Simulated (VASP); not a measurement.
OSZICAR of a VASP run on In$_{8}$As$_{3}$Sb$_{5}$ (ordered alloy cell):

OSZICAR:
```
       N       E                     dE             d eps       ncg     rms          rms(c)
DAV:   1     0.129309687435E+04    0.12931E+04   -0.52441E+04  2236   0.144E+03
DAV:   2     0.118551139982E+03   -0.11745E+04   -0.11429E+04  2324   0.404E+02
DAV:   3    -0.478870737598E+02   -0.16644E+03   -0.16042E+03  2620   0.180E+02
DAV:   4    -0.582393548464E+02   -0.10352E+02   -0.10226E+02  2600   0.463E+01
DAV:   5    -0.587757811788E+02   -0.53643E+00   -0.53542E+00  3250   0.947E+00    0.116E+01
DAV:   6    -0.576103444485E+02    0.11654E+01   -0.24346E+00  2906   0.112E+01    0.631E+00
DAV:   7    -0.575414446454E+02    0.68900E-01   -0.14317E+00  2912   0.489E+00    0.171E+00
DAV:   8    -0.575368393322E+02    0.46053E-02   -0.21827E-01  2926   0.328E+00    0.835E-01
DAV:   9    -0.575401707653E+02   -0.33314E-02   -0.33480E-02  2664   0.104E+00    0.565E-01
DAV:  10    -0.575431365665E+02   -0.29658E-02   -0.78169E-03  3080   0.343E-01    0.288E-01
DAV:  11    -0.575438935539E+02   -0.75699E-03   -0.15886E-03  2428   0.186E-01    0.419E-02
DAV:  12    -0.575438756394E+02    0.17914E-04   -0.15250E-04  3300   0.791E-02    0.641E-02
DAV:  13    -0.575439031625E+02   -0.27523E-04   -0.54765E-05  2402   0.215E-02    0.238E-02
DAV:  14    -0.575439148893E+02   -0.11727E-04   -0.17378E-05  2660   0.261E-02    0.713E-03
DAV:  15    -0.575439154810E+02   -0.59176E-06   -0.24257E-06  1888   0.792E-03
   1 F= -.57543915E+02 E0= -.57544401E+02  d E =-.575439E+02
       N       E                     dE             d eps       ncg     rms          rms(c)
DAV:   1    -0.576851839694E+02   -0.14127E+00   -0.41498E+00  2980   0.163E+01    0.246E+00
DAV:   2    -0.575689021198E+02    0.11628E+00   -0.35761E-01  2970   0.519E+00    0.856E-01
DAV:   3    -0.575503065547E+02    0.18596E-01   -0.73005E-02  3152   0.215E+00    0.536E-01
DAV:   4    -0.575504176098E+02   -0.11106E-03   -0.29805E-03  2534   0.243E-01    0.486E-01
DAV:   5    -0.575500724238E+02    0.34519E-03   -0.37001E-04  3336   0.809E-02    0.334E-01
DAV:   6    -0.575498838266E+02    0.18860E-03   -0.54705E-04  2602   0.760E-02    0.113E-01
DAV:   7    -0.575498925162E+02   -0.86896E-05   -0.56833E-05  2968   0.503E-02    0.593E-02
DAV:   8    -0.575498983066E+02   -0.57904E-05   -0.97981E-06  2206   0.151E-02    0.236E-02
DAV:   9    -0.575499037281E+02   -0.54215E-05   -0.32924E-06  1772   0.112E-02    0.135E-02
DAV:  10    -0.575499045690E+02   -0.84086E-06   -0.84246E-07  1334   0.470E-03
   2 F= -.57549905E+02 E0= -.57550313E+02  d E =-.598909E-02
       N       E                     dE             d eps       ncg     rms          rms(c)
DAV:   1    -0.575527182203E+02   -0.28145E-02   -0.82444E-02  2974   0.233E+00    0.337E-01
DAV:   2    -0.575504928257E+02    0.22254E-02   -0.67483E-03  2958   0.712E-01    0.120E-01
DAV:   3    -0.575501058075E+02    0.38702E-03   -0.14764E-03  3184   0.309E-01    0.749E-02
DAV:   4    -0.575501049927E+02    0.81478E-06   -0.58500E-05  2498   0.341E-02    0.685E-02
DAV:   5    -0.575500907548E+02    0.14238E-04   -0.54346E-06  2368   0.101E-02    0.479E-02
DAV:   6    -0.575500657510E+02    0.25004E-04   -0.12510E-05  2004   0.113E-02    0.162E-02
DAV:   7    -0.575500653652E+02    0.38579E-06   -0.14680E-06  1372   0.106E-02
   3 F= -.57550065E+02 E0= -.57550487E+02  d E =-.614988E-02
       N       E                     dE             d eps       ncg     rms          rms(c)
DAV:   1    -0.575501581084E+02   -0.92357E-04   -0.22179E-01  2940   0.153E+00    0.197E-01
DAV:   2    -0.575508860127E+02   -0.72790E-03   -0.95074E-03  3368   0.431E-01    0.748E-02
DAV:   3    -0.575508386283E+02    0.47384E-04   -0.35051E-04  3146   0.103E-01    0.556E-02
DAV:   4    -0.575508117687E+02    0.26860E-04   -0.44981E-05  2800   0.519E-02    0.248E-02
DAV:   5    -0.575508052188E+02    0.65499E-05   -0.19213E-05  3052   0.252E-02    0.867E-03
DAV:   6    -0.575508038780E+02    0.13408E-05   -0.30342E-06  1648   0.116E-02    0.342E-03
DAV:   7    -0.575508035639E+02    0.31414E-06   -0.67588E-07  1334   0.702E-03
   4 F= -.57550804E+02 E0= -.57551207E+02  d E =-.738199E-03
       N       E                     dE             d eps       ncg     rms          rms(c)
DAV:   1    -0.575476404028E+02    0.31635E-02   -0.11936E+00  2940   0.359E+00    0.453E-01
DAV:   2    -0.575515466277E+02   -0.39062E-02   -0.51234E-02  3384   0.995E-01    0.175E-01
DAV:   3    -0.575512849627E+02    0.26166E-03   -0.17864E-03  3106   0.233E-01    0.129E-01
DAV:   4    -0.575511430616E+02    0.14190E-03   -0.25189E-04  2848   0.126E-01    0.556E-02
DAV:   5    -0.575511201270E+02    0.22935E-04   -0.11060E-04  2916   0.598E-02    0.201E-02
DAV:   6    -0.575511181522E+02    0.19748E-05   -0.19524E-05  2880   0.280E-02    0.104E-02
DAV:   7    -0.575511173847E+02    0.76746E-06   -0.22142E-06  1456   0.143E-02
   5 F= -.57551117E+02 E0= -.57551466E+02  d E =-.105202E-02
       N       E                     dE             d eps       ncg     rms          rms(c)
DAV:   1    -0.575507770176E+02    0.34113E-03   -0.15228E-01  2932   0.126E+00    0.162E-01
DAV:   2    -0.575512790559E+02   -0.50204E-03   -0.65682E-03  3384   0.364E-01    0.647E-02
DAV:   3    -0.575512419006E+02    0.37155E-04   -0.22100E-04  3104   0.835E-02    0.469E-02
DAV:   4    -0.575512249744E+02    0.16926E-04   -0.34849E-05  2800   0.475E-02    0.200E-02
DAV:   5    -0.575512251745E+02   -0.20001E-06   -0.14359E-05  2808   0.213E-02    0.771E-03
DAV:   6    -0.575512265165E+02   -0.13420E-05   -0.17346E-06  1392   0.883E-03    0.295E-03
DAV:   7    -0.575512266802E+02   -0.16377E-06   -0.65753E-07  1322   0.794E-03
   6 F= -.57551227E+02 E0= -.57551596E+02  d E =-.116131E-02
```

**Question.** Which electronic solver shows in the log?

**Answer.** It is blocked Davidson (ALGO = Normal, or the opening steps of other solvers). The INCAR had ALGO = Normal.

**Question.** Can the final energy be trusted as converged?

**Answer.** The calculation finished and met its thresholds. It stopped with EDIFF = 1E-6, NELM = 100, NSW = 60 and EDIFFG = -0.02 after 6 ionic steps (PBE GGA, plane waves, VASP's PBE PAW potentials (set 64)).
